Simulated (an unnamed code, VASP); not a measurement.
**BeAl2 in VASP and in the unnamed code**

```
Be Al
1.0
     0.00000    3.36141    3.36141
     3.36141    0.00000    3.36141
     3.36141    3.36141    0.00000
Be Al
2 4
Direct
  0.00000 0.00000 0.00000
  0.25000 0.25000 0.25000
  0.62500 0.62500 0.62500
  0.12500 0.62500 0.62500
  0.62500 0.62500 0.12500
  0.62500 0.12500 0.62500
```

Alike in both runs: task relaxation of cell and atoms; functional PBE; k mesh 4 × 4 × 4; occupations gaussian, width 0.1 eV; no spin polarisation.

```csv
,VASP,unnamed code
version,VASP 6.6.1,unnamed code
potentials or method,"VASP PAW PBE potentials, release 64 (Be, Al)","scalar-relativistic, plane waves, PAW"
plane-wave cutoff (eV),600,420
valence electrons in the cell,16,16
```

|  | VASP | unnamed code | unnamed code less VASP |
| --- | --- | --- | --- |
| gap on the k mesh at the Fermi level, each at its own relaxed structure (eV) | none | none | - |
| relaxed volume (Å³/atom) | 15.97 | 16.02 | +0.051 |
| relaxed cell length with the largest relative difference (Å) | 5.136 | 5.142 | +0.0055 |
| energy change over the relaxation (meV/atom) | -234 | -234 | 0.0 |

A gap of «none» marks a metal or a gap that the smearing closes.

Caveats: the k mesh is coarse (spacing up to 0.40 Å⁻¹), so the values aren't converged; the volume moved by over 15 % (VASP).

Run times:

|  | VASP | unnamed code |
| --- | --- | --- |
| wall time | not given | 2.5 s |
| run on | 1 core | 1 thread |
| processor | Intel Xeon Platinum 8259CL (Skylake/Cascade Lake) | AMD EPYC 9R45 (Zen 5) |
| launch command | `mpirun -np 1 vasp_std > vasp.out` | `dft run input.yaml --threads 1 --pin off --max-ram 2560MiB --backend cpu --events-out ev --progress --plain --runs-dir out` |

Each run was timed once on a host shared with other jobs, which can slow it. The unnamed code's time covers its whole relaxation, of 7 steps. The unnamed code was a development build. These times show the scale of the cost.
